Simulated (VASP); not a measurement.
Method: PBE GGA, VASP's PBE PAW potentials (set 64) (plane waves; VASP).

VASP ran on this input.

INCAR:
```
ALGO = Normal
EDIFF = 1E-7
EDIFFG = -0.01
ENCUT = 520
GGA = PE
IBRION = 2
ISIF = 4
ISMEAR = 0
LASPH = T
LCHARG = F
LMAXMIX = 4
LREAL = F
LWAVE = F
NELM = 100
NSW = 30
PREC = Accurate
SIGMA = 0.05
SYSTEM = ZrS2
```

KPOINTS:
```
Automatic mesh
0
Gamma
8 8 4
0 0 0
```

### POSCAR
```
ZrS2
1.0
  1.8778545676  -3.2525395432   0.0000000000
  1.8778545676   3.2525395432   0.0000000000
  0.0000000000   0.0000000000   6.6751738381
Zr S
1 2
Cart
  0.0000000000   0.0000000000   0.0000000000
  1.8778545676   1.0841820161   1.4784872719
  1.8778545676  -1.0841820161   5.1966865662
```

POTCAR, in this order: Zr_sv S (PBE.64 set). Program: vasp_std.

The run wrote:

File OSZICAR:
```
       N       E                     dE             d eps       ncg     rms          rms(c)
DAV:   1     0.180687997647E+03    0.18069E+03   -0.11768E+04  1120   0.135E+03
DAV:   2    -0.128283900467E+02   -0.19352E+03   -0.19089E+03  1472   0.308E+02
DAV:   3    -0.234574313184E+02   -0.10629E+02   -0.10614E+02  1952   0.704E+01
DAV:   4    -0.237707649805E+02   -0.31333E+00   -0.31324E+00  1632   0.996E+00
DAV:   5    -0.237781927381E+02   -0.74278E-02   -0.74276E-02  1792   0.132E+00    0.144E+01
DAV:   6    -0.214223628774E+02    0.23558E+01   -0.10305E+01  1352   0.171E+01    0.751E+00
DAV:   7    -0.213766647800E+02    0.45698E-01   -0.62314E-01  1704   0.485E+00    0.355E+00
DAV:   8    -0.213763136562E+02    0.35112E-03   -0.98950E-02  1544   0.212E+00    0.637E-01
DAV:   9    -0.213778995296E+02   -0.15859E-02   -0.11554E-02  1680   0.754E-01    0.473E-01
DAV:  10    -0.213781535641E+02   -0.25403E-03   -0.15445E-03  1576   0.289E-01    0.164E-01
DAV:  11    -0.213782152266E+02   -0.61663E-04   -0.21872E-04  1344   0.104E-01    0.520E-02
DAV:  12    -0.213782458572E+02   -0.30631E-04   -0.74065E-05  1560   0.569E-02    0.323E-02
DAV:  13    -0.213782507441E+02   -0.48869E-05   -0.45910E-06  1504   0.159E-02    0.118E-02
DAV:  14    -0.213782513093E+02   -0.56521E-06   -0.15947E-06  1608   0.868E-03    0.753E-04
DAV:  15    -0.213782513969E+02   -0.87535E-07   -0.14461E-07  1192   0.263E-03
   1 F= -.21378251E+02 E0= -.21378251E+02  d E =-.213783E+02
       N       E                     dE             d eps       ncg     rms          rms(c)
DAV:   1    -0.214099367944E+02   -0.31685E-01   -0.26476E+00  1120   0.911E+00    0.136E+00
DAV:   2    -0.214124469558E+02   -0.25102E-02   -0.12081E-01  1184   0.219E+00    0.533E-01
DAV:   3    -0.214114081628E+02    0.10388E-02   -0.37429E-03  1824   0.403E-01    0.348E-01
DAV:   4    -0.214109044466E+02    0.50372E-03   -0.43002E-03  1240   0.382E-01    0.914E-02
DAV:   5    -0.214108786522E+02    0.25794E-04   -0.33533E-04  1400   0.119E-01    0.428E-02
DAV:   6    -0.214108610964E+02    0.17556E-04   -0.12926E-04  1280   0.637E-02    0.174E-02
DAV:   7    -0.214108644768E+02   -0.33804E-05   -0.18101E-05  1368   0.263E-02    0.696E-03
DAV:   8    -0.214108646073E+02   -0.13050E-06   -0.16816E-06  1488   0.758E-03    0.583E-03
DAV:   9    -0.214108647059E+02   -0.98571E-07   -0.36970E-07  1360   0.464E-03
   2 F= -.21410865E+02 E0= -.21410865E+02  d E =-.326133E-01
       N       E                     dE             d eps       ncg     rms          rms(c)
DAV:   1    -0.214281088184E+02   -0.17244E-01   -0.53660E+00  1120   0.130E+01    0.206E+00
DAV:   2    -0.214332503394E+02   -0.51415E-02   -0.24492E-01  1184   0.313E+00    0.797E-01
DAV:   3    -0.214310641293E+02    0.21862E-02   -0.76355E-03  1808   0.578E-01    0.529E-01
DAV:   4    -0.214299851674E+02    0.10790E-02   -0.93443E-03  1208   0.560E-01    0.134E-01
DAV:   5    -0.214299255037E+02    0.59664E-04   -0.71995E-04  1352   0.175E-01    0.636E-02
DAV:   6    -0.214298847899E+02    0.40714E-04   -0.29462E-04  1288   0.966E-02    0.259E-02
DAV:   7    -0.214298918535E+02   -0.70636E-05   -0.40524E-05  1352   0.391E-02    0.109E-02
DAV:   8    -0.214298921594E+02   -0.30584E-06   -0.60603E-06  1360   0.146E-02    0.839E-03
DAV:   9    -0.214298924312E+02   -0.27184E-06   -0.10050E-06  1464   0.731E-03    0.193E-03
DAV:  10    -0.214298925704E+02   -0.13923E-06   -0.29137E-07  1200   0.336E-03    0.110E-03
DAV:  11    -0.214298925692E+02    0.12315E-08   -0.64547E-08   728   0.187E-03
   3 F= -.21429893E+02 E0= -.21429893E+02  d E =-.516412E-01
       N       E                     dE             d eps       ncg     rms          rms(c)
DAV:   1    -0.214765445108E+02   -0.46652E-01   -0.20703E+00  1120   0.112E+01    0.122E+00
DAV:   2    -0.214455865511E+02    0.30958E-01   -0.12236E-01  1248   0.236E+00    0.576E-01
DAV:   3    -0.214401401422E+02    0.54464E-02   -0.12852E-02  1536   0.717E-01    0.264E-01
DAV:   4    -0.214386206284E+02    0.15195E-02   -0.40410E-03  1568   0.428E-01    0.832E-02
DAV:   5    -0.214385317183E+02    0.88910E-04   -0.49051E-04  1520   0.132E-01    0.420E-02
DAV:   6    -0.214385481668E+02   -0.16448E-04   -0.62265E-05  1408   0.559E-02    0.179E-02
DAV:   7    -0.214385561667E+02   -0.79999E-05   -0.21269E-05  1208   0.308E-02    0.883E-03
DAV:   8    -0.214385590309E+02   -0.28642E-05   -0.24246E-06  1400   0.131E-02    0.430E-03
DAV:   9    -0.214385594315E+02   -0.40059E-06   -0.15155E-06  1272   0.705E-03    0.147E-03
DAV:  10    -0.214385594967E+02   -0.65239E-07   -0.12815E-07  1032   0.261E-03
   4 F= -.21438559E+02 E0= -.21438559E+02  d E =-.866693E-02
       N       E                     dE             d eps       ncg     rms          rms(c)
DAV:   1    -0.214755270064E+02   -0.36968E-01   -0.18573E+00  1120   0.107E+01    0.116E+00
DAV:   2    -0.214474971793E+02    0.28030E-01   -0.11216E-01  1264   0.225E+00    0.549E-01
DAV:   3    -0.214426424832E+02    0.48547E-02   -0.11233E-02  1528   0.673E-01    0.251E-01
DAV:   4    -0.214412180783E+02    0.14244E-02   -0.37352E-03  1552   0.410E-01    0.798E-02
DAV:   5    -0.214411316791E+02    0.86399E-04   -0.44115E-04  1512   0.125E-01    0.405E-02
DAV:   6    -0.214411438983E+02   -0.12219E-04   -0.58083E-05  1424   0.541E-02    0.171E-02
DAV:   7    -0.214411506297E+02   -0.67313E-05   -0.19710E-05  1224   0.295E-02    0.844E-03
DAV:   8    -0.214411532004E+02   -0.25708E-05   -0.23162E-06  1400   0.129E-02    0.410E-03
DAV:   9    -0.214411535537E+02   -0.35328E-06   -0.13496E-06  1288   0.663E-03    0.148E-03
DAV:  10    -0.214411536118E+02   -0.58033E-07   -0.11854E-07  1008   0.255E-03
   5 F= -.21441154E+02 E0= -.21441154E+02  d E =-.112610E-01
       N       E                     dE             d eps       ncg     rms          rms(c)
DAV:   1    -0.214412125870E+02   -0.59033E-04   -0.30925E-03  1120   0.435E-01    0.461E-02
DAV:   2    -0.214411663011E+02    0.46286E-04   -0.18107E-04  1264   0.915E-02    0.225E-02
DAV:   3    -0.214411579710E+02    0.83301E-05   -0.19208E-05  1528   0.278E-02    0.101E-02
DAV:   4    -0.214411555488E+02    0.24222E-05   -0.57324E-06  1560   0.164E-02    0.340E-03
DAV:   5    -0.214411554429E+02    0.10586E-06   -0.76913E-07  1384   0.528E-03    0.165E-03
DAV:   6    -0.214411554950E+02   -0.52082E-07   -0.84110E-08   784   0.224E-03
   6 F= -.21441155E+02 E0= -.21441155E+02  d E =-.112629E-01
       N       E                     dE             d eps       ncg     rms          rms(c)
DAV:   1    -0.214411831891E+02   -0.27746E-04   -0.54957E-03  1120   0.408E-01    0.567E-02
DAV:   2    -0.214411881671E+02   -0.49780E-05   -0.23833E-04  1176   0.981E-02    0.235E-02
DAV:   3    -0.214411864326E+02    0.17344E-05   -0.79341E-06  1824   0.184E-02    0.154E-02
DAV:   4    -0.214411859462E+02    0.48641E-06   -0.69190E-06  1232   0.156E-02    0.353E-03
DAV:   5    -0.214411858818E+02    0.64417E-07   -0.56180E-07  1328   0.495E-03
   7 F= -.21441186E+02 E0= -.21441186E+02  d E =-.303868E-04
```

OUTCAR:
```
------------------------ aborting loop because EDIFF is reached ----------------------------------------
  FORCE on cell =-STRESS in cart. coord.  units (eV):
  Direction    XX          YY          ZZ          XY          YZ          ZX
  --------------------------------------------------------------------------------------
  Total       -0.0562880     -0.0562880     -0.0532258      0.0000000      0.0000000      0.0000000
  in kB       -1.1059843     -1.1059843     -1.0458177      0.0000000      0.0000000      0.0000000
  external PRESSURE =      -1.0859288 kB  Pullay stress =       0.0000000 kB
  volume of cell :       81.54
      direct lattice vectors                 reciprocal lattice vectors
     1.843385060 -3.192836599  0.000000000     0.271240128 -0.156600560 -0.000000000
     1.843385060  3.192836599 -0.000000000     0.271240128  0.156600560  0.000000000
     0.000000000 -0.000000000  6.927146363     0.000000000  0.000000000  0.144359589
 POSITION                                       TOTAL-FORCE (eV/Angst)
 -----------------------------------------------------------------------------------
      1.84339      3.19284      6.92715         0.000000      0.000000      0.000000
      1.84339      1.06428      1.44862        -0.000000     -0.000000     -0.003698
      1.84339     -1.06428      5.47852         0.000000     -0.000000      0.003698
 -----------------------------------------------------------------------------------
    total drift:                               -0.000000      0.000000      0.000000
  FREE ENERGIE OF THE ION-ELECTRON SYSTEM (eV)
  ---------------------------------------------------
  free  energy   TOTEN  =       -21.4411858818 eV

  energy  without entropy=      -21.4411858818  energy(sigma->0) =      -21.44118588

 reached required accuracy - stopping structural energy minimisation
```
(Selected blocks of OUTCAR.)

**CONTCAR**
```
ZrS2
   1.00000000000000
     1.8433850604389728   -3.1928365990147878    0.0000000000000000
     1.8433850604389728    3.1928365990147878   -0.0000000000000000
     0.0000000000000000   -0.0000000000000000    6.9271463625840424
  Zr              S
     1     2
Direct
     0.0000000000000000    1.0000000000000000    1.0000000000000000
     0.3333330000000032    0.6666669999999968    0.2091224457941157
     0.6666669999999968    0.3333330000000032    0.7908775542058842
```

Without a dispersion term in the relaxation, distances and binding between the weakly bound layers, chains or molecules are unreliable, and so is what depends on them.

The compound is ZrS2 in the 1T layered structure. This cell is one point of a volume scan, at 1.06 of the reference volume. Symmetry was kept, so distortions that lower it aren't found.
